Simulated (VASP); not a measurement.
OSZICAR of a VASP run on SiC (space group P6_3mc):

OSZICAR:
```
       N       E                     dE             d eps       ncg     rms          rms(c)
DAV:   1     0.252675870875E+02    0.25268E+02   -0.64230E+03   240   0.970E+02
DAV:   2    -0.313803337669E+02   -0.56648E+02   -0.51881E+02   356   0.172E+02
DAV:   3    -0.339487999721E+02   -0.25685E+01   -0.25495E+01   312   0.364E+01
DAV:   4    -0.339742919736E+02   -0.25492E-01   -0.25479E-01   296   0.431E+00
DAV:   5    -0.339747201278E+02   -0.42815E-03   -0.42810E-03   308   0.518E-01    0.133E+01
DAV:   6    -0.300974328792E+02    0.38773E+01   -0.10786E+01   292   0.212E+01    0.605E+00
DAV:   7    -0.299524953637E+02    0.14494E+00   -0.10248E+00   308   0.682E+00    0.261E+00
DAV:   8    -0.299364771105E+02    0.16018E-01   -0.50036E-02   268   0.164E+00    0.526E-01
DAV:   9    -0.299359968643E+02    0.48025E-03   -0.54268E-03   300   0.579E-01    0.132E-01
DAV:  10    -0.299362469418E+02   -0.25008E-03   -0.62074E-04   276   0.181E-01    0.499E-02
DAV:  11    -0.299362552181E+02   -0.82762E-05   -0.88260E-05   292   0.730E-02    0.117E-02
DAV:  12    -0.299362564421E+02   -0.12241E-05   -0.38139E-06   288   0.150E-02    0.233E-03
DAV:  13    -0.299362567720E+02   -0.32984E-06   -0.15761E-07   180   0.343E-03
   1 F= -.29936257E+02 E0= -.29936257E+02  d E =-.178210E-13
```

### Question
Which electronic solver shows in the log?

### Answer
It is blocked Davidson (ALGO = Normal, or the opening steps of other solvers). The INCAR had ALGO = Normal.

### Question
Can the final energy be trusted as converged?

### Answer
Self-consistency was reached. It stopped with EDIFF = 1E-6, NELM = 100 (PBE GGA, plane waves, VASP's PBE PAW potentials (set 64)).

The structure comes from a computed database's SiC entry; how it stands against other phases isn't given here. The cell was scaled from that entry and is compressed (the run gives a pressure of about 16 GPa), so the energy isn't that of the equilibrium crystal. The k-mesh is coarse (spacing up to 0.48 per Å, 2π included), so the numbers may not be converged in it. The run is one of a series of settings (KPOINTS 5×5×3 Γ-centred mesh against the base run), some of them coarse on purpose.
